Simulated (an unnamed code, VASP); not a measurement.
# Cross-check of MoS2 between VASP and the unnamed code

Wanted: the spread between two codes on one cell, functional and k mesh. The cell is taken from a series of runs on this material, whose earlier steps may have relaxed, scaled, displaced or heated it; both programs get it as it stands.

Method: plane waves, with VASP 6.6.1 beside it; zone-centre phonons at PBEsol, in the unnamed code.

## (1) Set-up

The cell holds 3 atoms: 1 Mo and 2 S. Cell: a = 3.141 Å, b = 3.094 Å, c = 30.000 Å, α = 90.0°, β = 90.0°, γ = 120.5°. Vacuum lies along c.

## (2) VASP: zone-centre phonons, PBEsol

Second derivatives magnify differences that forces hide, and they need a tight electronic threshold.

Lines of VASP's logs that name or quote its potential files are left out.

Contents of INCAR:

```
SYSTEM = MoS2
PREC = Accurate
ENCUT = 500
EDIFF = 1E-08
NELM = 120
ISMEAR = 0
SIGMA = 0.01
LREAL = .FALSE.
ALGO = Normal
GGA = PS
NBANDS = 19
LASPH = .TRUE.
LORBIT = 11
LWAVE = .FALSE.
LCHARG = .FALSE.
ISIF = 2
IBRION = 8
GGA_COMPAT = .FALSE.
EFERMI = MIDGAP
NELMDL = -8
KPAR = 2
```

Contents of POSCAR:

```
MoS2
1.0
    3.1406000642      0.0000000000      0.0000000000
   -1.5703000321      2.6654426499      0.0000000000
    0.0000000000      0.0000000000     30.0000000000
Mo S
1 2
Direct
    0.3324740884      0.6649481769      0.3333333333
    0.6670962891      0.3341925783      0.3856469331
    0.6670962891      0.3341925783      0.2810197334
```

Contents of KPOINTS:

```
Automatic mesh
0
Gamma
12 12 1
0 0 0
```

The projector-augmented-wave data sets are Mo_sv and S (PBE family, release 64).

The run is started by

```sh
mpirun -np 2 vasp_std
```

Numbers of over 12 decimals in the logs are rounded to 6 here.

Log:

```text
[banner, memory and clock lines left out]
running    2 mpi-ranks, on    1 nodes
 distrk:  each k-point on    1 cores,    2 groups
 distr:  one band on    1 cores,    1 groups

 POSCAR found type information on POSCAR MoS
 POSCAR found :  2 types and       3 ions
|                                                                             |
|               ----> ADVICE to this user running VASP <----                  |
|                                                                             |
|     You enforced a specific xc type in the INCAR file but a different       |
|     [... a line on the potential file left out ...]
|     I HOPE YOU KNOW WHAT YOU ARE DOING!                                     |
|                                                                             |

 LDA part: xc-table for (Slater+PW92), standard interpolation
 POSCAR, INCAR and KPOINTS ok, starting setup
 FFT: planning ... GRIDC
 FFT: planning ... GRID_SOFT
 FFT: planning ... GRID
 WAVECAR not read
 entering main loop
       N       E                     dE             d eps       ncg     rms          rms(c)
DAV:   1     0.149644321554E+03    0.14964E+03   -0.12815E+04  2306   0.100E+03
DAV:   2    -0.121523393675E+02   -0.16180E+03   -0.15813E+03  2345   0.216E+02
DAV:   3    -0.246775670652E+02   -0.12525E+02   -0.12478E+02  2247   0.564E+01
DAV:   4    -0.248318130752E+02   -0.15425E+00   -0.15386E+00  2176   0.701E+00
DAV:   5    -0.248348802025E+02   -0.30671E-02   -0.30667E-02  2145   0.939E-01
DAV:   6    -0.248349942292E+02   -0.11403E-03   -0.11402E-03  2236   0.164E-01
DAV:   7    -0.248349995921E+02   -0.53629E-05   -0.53627E-05  2193   0.307E-02
DAV:   8    -0.248349998929E+02   -0.30083E-06   -0.30076E-06  2247   0.668E-03    0.267E+01
DAV:   9    -0.237680062275E+02    0.10670E+01   -0.93342E+00  1749   0.195E+01    0.909E+00
DAV:  10    -0.236245256051E+02    0.14348E+00   -0.48470E+00  1790   0.127E+01    0.625E+00
DAV:  11    -0.234126255572E+02    0.21190E+00   -0.11190E+00  1823   0.655E+00    0.168E+00
DAV:  12    -0.234129653394E+02   -0.33978E-03   -0.42599E-02  2010   0.126E+00    0.962E-01
DAV:  13    -0.234082868660E+02    0.46785E-02   -0.23471E-02  1853   0.101E+00    0.124E-01
DAV:  14    -0.234080093101E+02    0.27756E-03   -0.86586E-04  1870   0.207E-01    0.604E-02
[...]
DAV:  23    -0.234085908039E+02   -0.94353E-05   -0.29097E-07  1752   0.166E-03    0.376E-04
DAV:  24    -0.234085952188E+02   -0.44149E-05   -0.10451E-07  1952   0.750E-04    0.376E-04
DAV:  25    -0.234085975017E+02   -0.22829E-05   -0.38757E-08  1792   0.461E-04    0.329E-04
DAV:  26    -0.234085983571E+02   -0.85539E-06   -0.91737E-09  1734   0.403E-04    0.124E-04
DAV:  27    -0.234085985733E+02   -0.21619E-06   -0.37038E-10  1511   0.112E-04    0.831E-05
DAV:  28    -0.234085986324E+02   -0.59154E-07    0.42716E-10  1248   0.710E-05    0.344E-05
DAV:  29    -0.234085986484E+02   -0.15977E-07    0.59900E-10  1159   0.313E-05    0.105E-05
DAV:  30    -0.234085986501E+02   -0.16958E-08    0.67842E-10  1057   0.151E-05
   1 F= -.23408599E+02 E0= -.23408599E+02  d E =0.000000E+00
 Linear response reoptimize wavefunctions to high precision
DAV:   1    -0.234085986510E+02   -0.85629E-09    0.67256E-10  1141   0.969E-06
DAV:   2    -0.234085986509E+02    0.27285E-10    0.67216E-10  1150   0.327E-06
 Linear response DOF=           6
 Linear response progress:
  Degree of freedom:   1/  6
       N       E                     dE             d eps       ncg     rms          rms(c)
RMM:   1    -0.767685103931E+00   -0.76769E+00    0.36476E+00  3089   0.202E+01
RMM:   2    -0.563597683898E+00    0.20409E+00   -0.27362E-01  4237   0.350E+00    0.193E-01
RMM:   3    -0.562570767083E+00    0.10269E-02   -0.80609E-03  5339   0.534E-01    0.107E-01
RMM:   4    -0.561318192794E+00    0.12526E-02   -0.83934E-04  6134   0.179E-01    0.352E-02
RMM:   5    -0.561157484768E+00    0.16071E-03   -0.81962E-05  6407   0.525E-02    0.720E-03
RMM:   6    -0.561234537448E+00   -0.77053E-04   -0.79141E-06  5839   0.176E-02    0.194E-03
RMM:   7    -0.561262008350E+00   -0.27471E-04   -0.13125E-05  6218   0.701E-03    0.108E-03
[...]
RMM:  10    -0.561270318025E+00   -0.23414E-05   -0.18091E-06  6081   0.887E-04    0.526E-05
RMM:  11    -0.561271329961E+00   -0.10119E-05    0.50555E-07  6380   0.502E-04    0.249E-05
RMM:  12    -0.561271697839E+00   -0.36788E-06   -0.38426E-07  6689   0.282E-04    0.129E-05
RMM:  13    -0.561272051940E+00   -0.35410E-06    0.23693E-08  6260   0.183E-04    0.337E-06
RMM:  14    -0.561272030234E+00    0.21706E-07   -0.49140E-08  6533   0.116E-04    0.395E-06
RMM:  15    -0.561272170811E+00   -0.14058E-06    0.34375E-08  6150   0.889E-05    0.105E-06
RMM:  16    -0.561272147474E+00    0.23337E-07    0.61219E-08  6058   0.663E-05    0.251E-06
RMM:  17    -0.561272150331E+00   -0.28574E-08   -0.39028E-08  5435   0.555E-05    0.342E-06
 first order change of Fermi-energy   0.58482E-03
 force on displaced ion       1 direction 1 : -21.291  -0.006   0.000
 Linear response progress:
  Degree of freedom:   2/  6
       N       E                     dE             d eps       ncg     rms          rms(c)
RMM:   1    -0.763235709904E+00   -0.76324E+00    0.37064E+00  1796   0.203E+01
RMM:   2    -0.560118494017E+00    0.20312E+00   -0.27506E-01  2463   0.349E+00    0.197E-01
[...]
RMM:   5    -0.768647332025E+00    0.33622E-03   -0.59123E-05  3539   0.476E-02    0.839E-03
RMM:   6    -0.768735139137E+00   -0.87807E-04   -0.11841E-05  3127   0.150E-02    0.234E-03
RMM:   7    -0.768762209109E+00   -0.27070E-04   -0.27531E-06  3215   0.547E-03    0.129E-03
RMM:   8    -0.768761874149E+00    0.33496E-06   -0.26743E-06  3303   0.212E-03    0.577E-04
RMM:   9    -0.768760834883E+00    0.10393E-05   -0.86319E-07  3420   0.104E-03    0.223E-04
RMM:  10    -0.768762107295E+00   -0.12724E-05   -0.64155E-07  3299   0.543E-04    0.149E-04
RMM:  11    -0.768762266028E+00   -0.15873E-06   -0.10047E-06  3302   0.356E-04    0.580E-05
RMM:  12    -0.768761705459E+00    0.56057E-06   -0.27173E-07  3065   0.285E-04    0.345E-05
RMM:  13    -0.768761896883E+00   -0.19142E-06   -0.23015E-07  3245   0.168E-04    0.192E-05
RMM:  14    -0.768762140413E+00   -0.24353E-06   -0.16940E-07  3099   0.148E-04    0.188E-05
RMM:  15    -0.768762084794E+00    0.55619E-07   -0.10149E-07  3371   0.838E-05    0.399E-06
RMM:  16    -0.768762076040E+00    0.87536E-08    0.29300E-07  3144   0.859E-05    0.337E-06
RMM:  17    -0.768762066867E+00    0.91732E-08    0.24390E-07  3114   0.754E-05    0.181E-06
RMM:  18    -0.768762071347E+00   -0.44802E-08    0.26990E-07  3107   0.685E-05    0.110E-06
RMM:  19    -0.768762077203E+00   -0.58562E-08    0.37738E-07  3074   0.612E-05    0.753E-07
RMM:  20    -0.768762086046E+00   -0.88425E-08    0.89705E-10  3037   0.579E-05    0.419E-07
 first order change of Fermi-energy  -0.53959E-03
 force on displaced ion       1 direction 3 :  -0.000  -0.009 -32.060
 Linear response progress:
  Degree of freedom:   4/  6
       N       E                     dE             d eps       ncg     rms          rms(c)
RMM:   1    -0.104569565963E+00   -0.10457E+00   -0.12726E-01  6951   0.177E+00
RMM:   2    -0.903559410335E-01    0.14214E-01   -0.11380E-02  4729   0.552E-01    0.125E-01
RMM:   3    -0.907101824705E-01   -0.35424E-03   -0.46628E-04  4847   0.123E-01    0.710E-02
RMM:   4    -0.909640985729E-01   -0.25392E-03   -0.68171E-05  4912   0.496E-02    0.140E-02
RMM:   5    -0.909463414519E-01    0.17757E-04   -0.34575E-06  5227   0.108E-02    0.581E-03
RMM:   6    -0.909249901769E-01    0.21351E-04   -0.55353E-07  5097   0.399E-03    0.187E-03
RMM:   7    -0.909346867304E-01   -0.96966E-05   -0.11727E-07  5040   0.140E-03    0.538E-04
RMM:   8    -0.909345343603E-01    0.15237E-06    0.35477E-08  5289   0.374E-04    0.187E-04
RMM:   9    -0.909341730689E-01    0.36129E-06    0.42873E-08  5200   0.122E-04    0.852E-05
RMM:  10    -0.909335797593E-01    0.59331E-06   -0.29782E-09  4975   0.115E-04    0.123E-05
RMM:  11    -0.909336835914E-01   -0.10383E-06   -0.20583E-08  5498   0.617E-05    0.494E-06
RMM:  12    -0.909337198563E-01   -0.36265E-07    0.23177E-08  5299   0.498E-05    0.117E-06
RMM:  13    -0.909337206220E-01   -0.76577E-09    0.29148E-09  5223   0.460E-05    0.568E-07
 first order change of Fermi-energy  -0.25860E-03
 force on displaced ion       2 direction 1 : -10.146   0.001  -0.001
 Linear response progress:
  Degree of freedom:   5/  6
       N       E                     dE             d eps       ncg     rms          rms(c)
RMM:   1    -0.103308682363E+00   -0.10331E+00   -0.12436E-01  4010   0.177E+00
RMM:   2    -0.895505451953E-01    0.13758E-01   -0.11292E-02  2728   0.545E-01    0.124E-01
RMM:   3    -0.898963049544E-01   -0.34576E-03   -0.47357E-04  2796   0.122E-01    0.711E-02
RMM:   4    -0.901517195965E-01   -0.25541E-03   -0.67819E-05  2849   0.494E-02    0.138E-02
RMM:   5    -0.901336594000E-01    0.18060E-04   -0.42994E-06  2834   0.125E-02    0.749E-03
RMM:   6    -0.901170230879E-01    0.16636E-04   -0.12141E-06  2683   0.629E-03    0.303E-03
RMM:   7    -0.901117859878E-01    0.52371E-05   -0.14829E-07  3012   0.249E-03    0.138E-03
RMM:   8    -0.901198195510E-01   -0.80336E-05   -0.52278E-08  2859   0.111E-03    0.335E-04
RMM:   9    -0.901196155189E-01    0.20403E-06    0.14042E-08  3027   0.278E-04    0.726E-05
RMM:  10    -0.901190542914E-01    0.56123E-06    0.27769E-08  2945   0.117E-04    0.260E-05
RMM:  11    -0.901188013703E-01    0.25292E-06   -0.53397E-08  3078   0.809E-05    0.981E-06
RMM:  12    -0.901189076188E-01   -0.10625E-06   -0.67167E-08  2972   0.538E-05    0.362E-06
RMM:  13    -0.901188831843E-01    0.24435E-07   -0.16157E-08  3055   0.466E-05    0.143E-06
RMM:  14    -0.901188929655E-01   -0.97813E-08   -0.29747E-08  2840   0.431E-05    0.823E-07
 first order change of Fermi-energy  -0.15229E+00
 force on displaced ion       2 direction 2 :   0.000 -10.370  -0.303
 Linear response progress:
  Degree of freedom:   6/  6
       N       E                     dE             d eps       ncg     rms          rms(c)
RMM:   1    -0.177400807064E+00   -0.17740E+00   -0.12284E-01  4102   0.190E+00
RMM:   2    -0.159610065557E+00    0.17791E-01   -0.14480E-02  2775   0.610E-01    0.378E-01
RMM:   3    -0.159718728702E+00   -0.10866E-03   -0.10782E-03  2625   0.184E-01    0.279E-01
RMM:   4    -0.159948156437E+00   -0.22943E-03   -0.48259E-04  2577   0.128E-01    0.637E-02
RMM:   5    -0.159874336095E+00    0.73820E-04   -0.21985E-04  2548   0.887E-02    0.295E-02
RMM:   6    -0.159887337781E+00   -0.13002E-04   -0.11650E-05  2730   0.218E-02    0.620E-03
RMM:   7    -0.159888009128E+00   -0.67135E-06   -0.63098E-07  2962   0.580E-03    0.318E-03
RMM:   8    -0.159890753671E+00   -0.27445E-05   -0.58620E-08  2888   0.135E-03    0.144E-03
RMM:   9    -0.159894657290E+00   -0.39036E-05   -0.56553E-08  2823   0.764E-04    0.601E-04
RMM:  10    -0.159897708302E+00   -0.30510E-05   -0.58647E-08  2966   0.441E-04    0.182E-04
RMM:  11    -0.159900051804E+00   -0.23435E-05   -0.83426E-08  2852   0.468E-04    0.211E-04
RMM:  12    -0.159901594362E+00   -0.15426E-05   -0.11341E-07  2951   0.286E-04    0.688E-05
RMM:  13    -0.159902707884E+00   -0.11135E-05   -0.67741E-08  2998   0.192E-04    0.449E-05
RMM:  14    -0.159902801104E+00   -0.93220E-07   -0.54819E-08  3037   0.139E-04    0.312E-05
RMM:  15    -0.159902832477E+00   -0.31373E-07   -0.16868E-08  3129   0.124E-04    0.166E-05
RMM:  16    -0.159902876065E+00   -0.43588E-07   -0.31017E-08  3145   0.813E-05    0.744E-06
RMM:  17    -0.159902890342E+00   -0.14277E-07    0.11608E-08  3064   0.624E-05    0.538E-06
RMM:  18    -0.159902883307E+00    0.70343E-08   -0.88720E-08  3118   0.581E-05    0.282E-06
 first order change of Fermi-energy  -0.23787E+00
 force on displaced ion       2 direction 3 :   0.000  -0.308 -17.803
 Linear response finished
```

Hardware: 2 MPI ranks of AMD EPYC 7R43 (Zen 3), shared host.

OUTCAR, selected parts (step 2):

```text
ion  position               nearest neighbor table
   1  0.332  0.665  0.333-   2 2.38   3 2.38   2 2.39   2 2.39   3 2.39   3 2.39
   2  0.667  0.334  0.386-   1 2.38   1 2.39   1 2.39
   3  0.667  0.334  0.281-   1 2.38   1 2.39   1 2.39

  LATTYP: Found a base centered orthorhombic cell.
 ALAT       =     3.1406000642
 B/A-ratio  =     1.6974097914
 C/A-ratio  =     9.5523146490

 Subroutine GETGRP returns: Found  4 space group operations
 (whereof  2 operations were pure point group operations)

The static configuration has the point symmetry C_1h.
 The point group associated with its full space group is C_2v.

 Found     43 irreducible k-points:

   k-points           NKPTS =     43   k-points in BZ     NKDIM =     43   number of bands    NBANDS=     19

   dimension x,y,z NGX =    24 NGY =   24 NGZ =  224
   dimension x,y,z NGXF=    48 NGYF=   48 NGZF=  448

   ENCUT  =  500.0 eV  36.75 Ry    6.06 a.u.   5.73  5.64 54.70*2*pi/ulx,y,z

   NELECT =      26.0000    total number of electrons

 k-points in reciprocal lattice and weights: Automatic mesh
   0.00000000  0.00000000  0.00000000       0.007
   0.08333333  0.00000000  0.00000000       0.028
   0.16666667  0.00000000  0.00000000       0.028
   0.25000000  0.00000000  0.00000000       0.028
   0.33333333  0.00000000  0.00000000       0.028
   0.41666667  0.00000000  0.00000000       0.028
   0.50000000  0.00000000  0.00000000       0.014
   0.00000000  0.08333333  0.00000000       0.014
   0.08333333  0.08333333  0.00000000       0.028
[...]
0.16666667  0.41666667  0.00000000       0.014
   0.00000000  0.50000000  0.00000000       0.007

 average (electrostatic) potential at core
       1 -84.4102       2 -94.4624       3 -94.4624

  Total        0.3586656      1.5735979     -0.0239675      0.0000000      0.0000000      0.0000000
  in kB        2.2882164     10.0392464     -0.1529082      0.0000000      0.0000000      0.0000000
  external PRESSURE =       4.0581849 kB  Pullay stress =       0.0000000 kB

  energy-cutoff  :      500.00
  volume of cell :      251.13
      direct lattice vectors                 reciprocal lattice vectors
     3.140600064  0.000000000  0.000000000     0.318410488  0.187586103  0.000000000
    -1.570300032  2.665442650  0.000000000     0.000000000  0.375172206  0.000000000
     0.000000000  0.000000000 30.000000000     0.000000000  0.000000000  0.033333333

 POSITION                                       TOTAL-FORCE (eV/Angst)
 -----------------------------------------------------------------------------------
     -0.00000      1.77238     10.00000        -0.000000      0.000610      0.000000
      1.57030      0.89077     11.56941         0.000000     -0.000305     -0.000059
      1.57030      0.89077      8.43059         0.000000     -0.000305      0.000059
 -----------------------------------------------------------------------------------
    total drift:                                0.000000      0.000120      0.000017

 Eigenvectors and eigenvalues of the dynamical matrix
 ----------------------------------------------------

   1 f  =   14.280783 THz    89.728809 2PiTHz  476.355661 cm-1    59.060548 meV
             X         Y         Z           dx          dy          dz
     -0.000000  1.772381 10.000000    -0.000000    0.000000   -0.632748
      1.570300  0.890771 11.569408     0.000000    0.018195    0.547251
      1.570300  0.890771  8.430592     0.000000   -0.018195    0.547251

   2 f  =   12.240643 THz    76.910228 2PiTHz  408.303902 cm-1    50.623209 meV
             X         Y         Z           dx          dy          dz
     -0.000000  1.772381 10.000000    -0.000000   -0.147445   -0.000000
      1.570300  0.890771 11.569408     0.000000    0.127658    0.687629
      1.570300  0.890771  8.430592     0.000000    0.127658   -0.687629

   3 f  =   11.747536 THz    73.811944 2PiTHz  391.855615 cm-1    48.583882 meV
             X         Y         Z           dx          dy          dz
     -0.000000  1.772381 10.000000     0.000000   -0.615685    0.000000
      1.570300  0.890771 11.569408    -0.000000    0.532259   -0.164823
      1.570300  0.890771  8.430592    -0.000000    0.532259    0.164823

   4 f  =   11.629474 THz    73.070143 2PiTHz  387.917511 cm-1    48.095620 meV
             X         Y         Z           dx          dy          dz
     -0.000000  1.772381 10.000000     0.633269    0.000000   -0.000000
      1.570300  0.890771 11.569408    -0.547253   -0.000000    0.000000
      1.570300  0.890771  8.430592    -0.547253   -0.000000   -0.000000

   5 f  =    8.655318 THz    54.382965 2PiTHz  288.710320 cm-1    35.795501 meV
             X         Y         Z           dx          dy          dz
     -0.000000  1.772381 10.000000    -0.000000    0.000000   -0.016278
      1.570300  0.890771 11.569408     0.000000   -0.706873    0.014091
      1.570300  0.890771  8.430592    -0.000000    0.706873    0.014091

   6 f  =    8.582050 THz    53.922612 2PiTHz  286.266385 cm-1    35.492492 meV
             X         Y         Z           dx          dy          dz
     -0.000000  1.772381 10.000000     0.000000   -0.000000    0.000000
      1.570300  0.890771 11.569408    -0.707107   -0.000000   -0.000000
      1.570300  0.890771  8.430592     0.707107    0.000000    0.000000

   7 f/i=    0.000168 THz     0.001058 2PiTHz    0.005618 cm-1     0.000697 meV
             X         Y         Z           dx          dy          dz
     -0.000000  1.772381 10.000000    -0.000000   -0.000000   -0.774187
      1.570300  0.890771 11.569408    -0.000000   -0.000008   -0.447569
      1.570300  0.890771  8.430592    -0.000000    0.000008   -0.447569

   8 f/i=    0.002803 THz     0.017612 2PiTHz    0.093498 cm-1     0.011592 meV
             X         Y         Z           dx          dy          dz
     -0.000000  1.772381 10.000000     0.000000   -0.774075    0.000000
      1.570300  0.890771 11.569408     0.000000   -0.447665    0.000118
      1.570300  0.890771  8.430592     0.000000   -0.447665   -0.000118

   9 f/i=    0.004563 THz     0.028671 2PiTHz    0.152208 cm-1     0.018871 meV
             X         Y         Z           dx          dy          dz
     -0.000000  1.772381 10.000000     0.773932    0.000000   -0.000000
      1.570300  0.890771 11.569408     0.447789    0.000000   -0.000000
      1.570300  0.890771  8.430592     0.447789    0.000000   -0.000000

 ELASTIC MODULI CONTR FROM IONIC RELAXATION (kBar)
 Direction    XX          YY          ZZ          XY          YZ          ZX
 --------------------------------------------------------------------------------
 XX         -94.2487    -62.4331   -222.6703     -0.0000     -0.0000     -0.0000
 YY         -62.4331    -90.1771   -214.1020      0.0000     -0.0000     -0.0000
 ZZ        -222.6703   -214.1020   -616.9294     -0.0000     -0.0000     -0.0000
 XY          -0.0000      0.0000     -0.0000     -9.5573      0.0000      0.0000
 YZ          -0.0000     -0.0000     -0.0000      0.0000   -329.2577     -0.0000
 ZX          -0.0000     -0.0000     -0.0000      0.0000     -0.0000   -275.6963
 --------------------------------------------------------------------------------
```

[end of part 1 of 2]

[Lines on the potential files, build, host, timing and source positions are cut from VASP's logs without a mark.]

[Logs are printed without paths, hosts, clocks, repeated set-up lines and the standing remarks that a program may print on its own settings, such as how far it seeks lower states.]

[Hosts, paths, dates, database ids (printed as entryN), source tags and the programs' standing remarks are cut or masked in the printed files.]
